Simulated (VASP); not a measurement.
Level of theory: PBEsol GGA, VASP's PBE PAW potentials (set 64) (plane waves; VASP).

A VASP calculation is set up with these files.

**INCAR**
```
SYSTEM=IrO2
PREC=Accurate; ENCUT=520; LREAL=.False.
LASPH=.True.; ICHARG=11
EDIFF=1E-7; NELM=100; ALGO=Normal
LMAXMIX=6
ISMEAR=0; SIGMA=0.05
GGA=PS
LWAVE=.False.; LCHARG=.False.; LORBIT=11
```

File KPOINTS:
```
k-points along high-symmetry lines
10
Line-mode
Reciprocal
  0.000000   0.000000   0.000000 ! GAMMA
  0.000000   0.500000   0.000000 ! X

  0.000000   0.500000   0.000000 ! X
  0.500000   0.500000   0.000000 ! M

  0.500000   0.500000   0.000000 ! M
  0.000000   0.000000   0.000000 ! GAMMA

  0.000000   0.000000   0.000000 ! GAMMA
  0.000000   0.000000   0.500000 ! Z

  0.000000   0.000000   0.500000 ! Z
  0.000000   0.500000   0.500000 ! R

  0.000000   0.500000   0.500000 ! R
  0.500000   0.500000   0.500000 ! A

  0.500000   0.500000   0.500000 ! A
  0.000000   0.000000   0.500000 ! Z

  0.000000   0.500000   0.000000 ! X
  0.000000   0.500000   0.500000 ! R

  0.500000   0.500000   0.000000 ! M
  0.500000   0.500000   0.500000 ! A
```

### POSCAR
```
IrO2
1
    4.4861766342     0.0000000000     0.0000000000
    0.0000000000     4.4861766342     0.0000000000
    0.0000000000     0.0000000000     3.1623835561
Ir O
2 4
Direct
  0.0000000000   0.0000000000   0.0000000000
  0.5000000000   0.5000000000   0.5000000000
  0.3086788686   0.3086788686   0.0000000000
  0.8086788686   0.1913211314   0.5000000000
  0.1913211314   0.8086788686   0.5000000000
  0.6913211314   0.6913211314   0.0000000000
```

POTCAR, in this order: Ir O (PBE.64 set). Program: vasp_std. Read from the step before: CHGCAR.

Problem. What will the output report for the number of irreducible k-points (NKPTS), number of bands (NBANDS), largest plane-wave count, number of space-group operations, FFT grid (NGX, NGY, NGZ)?

Solution. 
The number of irreducible k-points (NKPTS) is 90 and the number of bands (NBANDS) comes out as 25. The largest plane-wave count is 1744, the number of space-group operations comes out as 16 and the FFT grid (NGX, NGY, NGZ) is 36 × 36 × 24.

The compound is IrO2 in the rutile structure. It was relaxed first.
